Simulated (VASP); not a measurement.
```yaml
crystal:
  lattice:
    - [2.50248, -4.53501, 0.00000]
    - [2.50248, 4.53501, 0.00000]
    - [0.00000, 0.00000, 8.18888]
  atoms:
    - { symbol: Si, position: [0.42513, 0.75935, 0.56262] }
    - { symbol: Si, position: [0.57487, 0.24065, 0.06262] }
    - { symbol: Si, position: [0.75935, 0.42513, 0.43738] }
    - { symbol: Si, position: [0.24065, 0.57487, 0.93738] }
    - { symbol: O, position: [0.12527, 0.64016, 0.45148] }
    - { symbol: O, position: [0.87473, 0.35984, 0.95148] }
    - { symbol: O, position: [0.64016, 0.12527, 0.54852] }
    - { symbol: O, position: [0.35984, 0.87473, 0.04852] }
    - { symbol: O, position: [0.67027, 0.32973, 0.25000] }
    - { symbol: O, position: [0.32973, 0.67027, 0.75000] }
    - { symbol: O, position: [0.38930, 0.38930, 0.00000] }
    - { symbol: O, position: [0.61070, 0.61070, 0.50000] }
```

Calculation: r2SCAN meta-GGA, VASP's PBE PAW potentials (set 64) (plane waves; VASP 6.6.1). Run with 520 eV cut-off, 6×6×3 Γ-centred mesh, tetrahedra with Blöchl corrections, potentials Si O.

The path is coarsely sampled, so an indirect gap can come out somewhat too large.

Task: Give the energies of bands 21 to 34 at the high-symmetry points, in eV from the valence-band maximum.

Result: 
```tsv
band	Γ	Y	C0	Z	A0	T	S	R
21	-2.54	-2.37	-2.52	-2.46	-2.27	-2.34	-2.62	-2.57
22	-2.08	-2.31	-2.02	-2.46	-2.27	-2.34	-2.57	-2.57
23	-1.99	-2.10	-1.88	-2.03	-2.07	-2.13	-1.94	-2.00
24	-1.95	-1.78	-1.84	-2.03	-2.07	-2.13	-1.93	-2.00
25	-1.94	-1.75	-1.78	-1.91	-1.51	-1.83	-1.69	-1.77
26	-1.76	-1.75	-1.48	-1.91	-1.51	-1.83	-1.46	-1.77
27	-1.37	-1.41	-1.44	-0.85	-1.43	-1.13	-1.40	-1.09
28	-1.00	-1.06	-1.23	-0.85	-1.43	-1.13	-1.11	-1.09
29	-0.39	-0.87	-1.11	-0.56	-0.73	-0.75	-0.96	-0.81
30	-0.14	-0.82	-0.78	-0.56	-0.73	-0.75	-0.74	-0.81
31	-0.02	-0.72	-0.73	0.00	-0.58	-0.60	-0.59	-0.36
32	-0.01	-0.37	-0.27	0.00	-0.58	-0.60	-0.07	-0.36
33	6.13	8.44	8.87	6.98	9.09	8.77	8.47	8.78
34	8.65	8.62	9.36	6.98	9.09	8.77	8.66	8.78
```

The gap is indirect, 6.13 eV, from the valence maximum at Γ-Z at 0.75 to the conduction minimum at Γ.

The structure comes from a computed database's SiO2 entry (C222_1); how it stands against other phases isn't given here. It was relaxed first.
